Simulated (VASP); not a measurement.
These are LDA (Ceperley-Alder, Perdew-Zunger), VASP's LDA PAW potentials (set 64) (plane waves; VASP 6.6.1) values and carry that method's errors.

VASP ran on this input.

**INCAR**
```
SYSTEM = SiNi
PREC = Accurate
ENCUT = 300
EDIFF = 1E-6
NELM = 100
ALGO = Normal
LREAL = .FALSE.
LASPH = .TRUE.
ISMEAR = 0
SIGMA = 0.05
LMAXMIX = 4
LWAVE = .FALSE.
LCHARG = .FALSE.
ISIF = 2
```

**POSCAR**
```
SiNi
1
    5.0438510000     0.0000000000     0.0000000000
    0.0000000000     3.2581950000     0.0000000000
    0.0000000000     0.0000000000     5.4639540000
Si Ni
4 4
Direct
  0.8210900000   0.7500000000   0.5823200000
  0.1789100000   0.2500000000   0.4176800000
  0.6789100000   0.2500000000   0.0823200000
  0.3210900000   0.7500000000   0.9176800000
  0.5079500000   0.2500000000   0.6885200000
  0.4920500000   0.7500000000   0.3114800000
  0.9920500000   0.7500000000   0.1885200000
  0.0079500000   0.2500000000   0.8114800000
```

**KPOINTS**
```
Automatic mesh
0
Gamma
6 9 5
```

POTCAR, in this order: Si Ni (LDA.64 set). Program: vasp_std.

The resulting files:

**OUTCAR**
```
 ion  position               nearest neighbor table
   1  0.821  0.750  0.582-   6 2.22   8 2.26   8 2.26   7 2.32   5 2.34   5 2.34   2 2.59   2 2.59
                             4 3.12   4 3.12
   2  0.179  0.250  0.418-   5 2.22   7 2.26   7 2.26   8 2.32   6 2.34   6 2.34   1 2.59   1 2.59
                             3 3.12   3 3.12
   3  0.679  0.250  0.082-   8 2.22   6 2.26   6 2.26   5 2.32   7 2.34   7 2.34   4 2.59   4 2.59
                             2 3.12   2 3.12
   4  0.321  0.750  0.918-   7 2.22   5 2.26   5 2.26   6 2.32   8 2.34   8 2.34   3 2.59   3 2.59
                             1 3.12   1 3.12
   5  0.508  0.250  0.689-   2 2.22   4 2.26   4 2.26   3 2.32   1 2.34   1 2.34   8 2.61   8 2.61
                             6 2.63   6 2.63
   6  0.492  0.750  0.311-   1 2.22   3 2.26   3 2.26   4 2.32   2 2.34   2 2.34   7 2.61   7 2.61
                             5 2.63   5 2.63
   7  0.992  0.750  0.189-   4 2.22   2 2.26   2 2.26   1 2.32   3 2.34   3 2.34   6 2.61   6 2.61
                             8 2.63   8 2.63
   8  0.008  0.250  0.811-   3 2.22   1 2.26   1 2.26   2 2.32   4 2.34   4 2.34   5 2.61   5 2.61
                             7 2.63   7 2.63
  LATTYP: Found a simple orthorhombic cell.
 ALAT       =     3.2581950000
 B/A-ratio  =     1.5480506845
 C/A-ratio  =     1.6769880256
 Subroutine PRICEL returns:
 Original cell was already a primitive cell.
 Subroutine GETGRP returns: Found  8 space group operations
The static configuration has the point symmetry S_2 .
...
```

**OSZICAR**
```
       N       E                     dE             d eps       ncg     rms          rms(c)
DAV:   1     0.279739061817E+03    0.27974E+03   -0.17342E+04  3960   0.132E+03
DAV:   2    -0.385332449617E+02   -0.31827E+03   -0.31145E+03  3960   0.332E+02
DAV:   3    -0.612920461935E+02   -0.22759E+02   -0.22363E+02  4646   0.106E+02
DAV:   4    -0.620810971551E+02   -0.78905E+00   -0.78450E+00  4873   0.188E+01
DAV:   5    -0.621082526327E+02   -0.27155E-01   -0.27135E-01  4915   0.326E+00    0.290E+01
DAV:   6    -0.687824197381E+02   -0.66742E+01   -0.19550E+02  4805   0.181E+02    0.318E+01
DAV:   7    -0.547725329237E+02    0.14010E+02   -0.56257E+01  4648   0.112E+02    0.731E+00
DAV:   8    -0.551926157683E+02   -0.42008E+00   -0.80290E+00  5634   0.190E+01    0.454E+00
DAV:   9    -0.549937733861E+02    0.19884E+00   -0.92607E-01  5124   0.128E+01    0.915E-01
DAV:  10    -0.549927326091E+02    0.10408E-02   -0.46689E-02  4660   0.197E+00    0.574E-01
DAV:  11    -0.549897767561E+02    0.29559E-02   -0.12005E-02  6069   0.138E+00    0.170E-01
DAV:  12    -0.549896578873E+02    0.11887E-03   -0.60857E-04  4504   0.169E-01    0.990E-02
DAV:  13    -0.549896164629E+02    0.41424E-04   -0.14316E-04  6267   0.100E-01    0.451E-02
DAV:  14    -0.549896137976E+02    0.26653E-05   -0.21032E-05  4732   0.468E-02    0.123E-02
DAV:  15    -0.549896133547E+02    0.44292E-06   -0.12827E-06  2851   0.792E-03
   1 F= -.54989613E+02 E0= -.54987222E+02  d E =-.478172E-02
```

OUTCAR:
```
------------------------ aborting loop because EDIFF is reached ----------------------------------------
  FORCE on cell =-STRESS in cart. coord.  units (eV):
  Direction    XX          YY          ZZ          XY          YZ          ZX
  --------------------------------------------------------------------------------------
  Total        3.6158990      3.3742619      2.9826883      0.0000000      0.0000000      0.0000000
  in kB       64.5179439     60.2064489     53.2196599      0.0000000      0.0000000      0.0000000
  external PRESSURE =      59.3146842 kB  Pullay stress =       0.0000000 kB
  volume of cell :       89.79
      direct lattice vectors                 reciprocal lattice vectors
     5.043851000  0.000000000  0.000000000     0.198261210  0.000000000  0.000000000
     0.000000000  3.258195000  0.000000000     0.000000000  0.306918401  0.000000000
     0.000000000  0.000000000  5.463954000     0.000000000  0.000000000  0.183017646
 POSITION                                       TOTAL-FORCE (eV/Angst)
 -----------------------------------------------------------------------------------
      4.14146      2.44365      3.18177        -0.091066      0.000000      0.129414
      0.90240      0.81455      2.28218         0.091066      0.000000     -0.129414
      3.42432      0.81455      0.44979         0.091066      0.000000      0.129414
      1.61953      2.44365      5.01416        -0.091066      0.000000     -0.129414
      2.56202      0.81455      3.76204         0.111845     -0.000000     -0.165362
      2.48183      2.44365      1.70191        -0.111845      0.000000      0.165362
      5.00375      2.44365      1.03006        -0.111845      0.000000     -0.165362
      0.04010      0.81455      4.43389         0.111845      0.000000      0.165362
 -----------------------------------------------------------------------------------
    total drift:                                0.000000     -0.000000     -0.000000
  FREE ENERGIE OF THE ION-ELECTRON SYSTEM (eV)
  ---------------------------------------------------
  free  energy   TOTEN  =       -54.9896133547 eV

  energy  without entropy=      -54.9848316359  energy(sigma->0) =      -54.98722250
```
(Selected blocks of OUTCAR.)

At this cut-off the stress carries a Pulay error, which pulls relaxed volumes low.

The structure is the orthorhombic Pnma phase of NiSi from a computed database, with the cell scaled away from that entry's size. It was not relaxed at this level, and the positive pressure is that of a compressed cell. The run is one of a series of settings (ISMEAR = 0, SIGMA = 0.05 against the base run), some of them coarse on purpose. The run is not spin-polarised, so no magnetic state was tried.
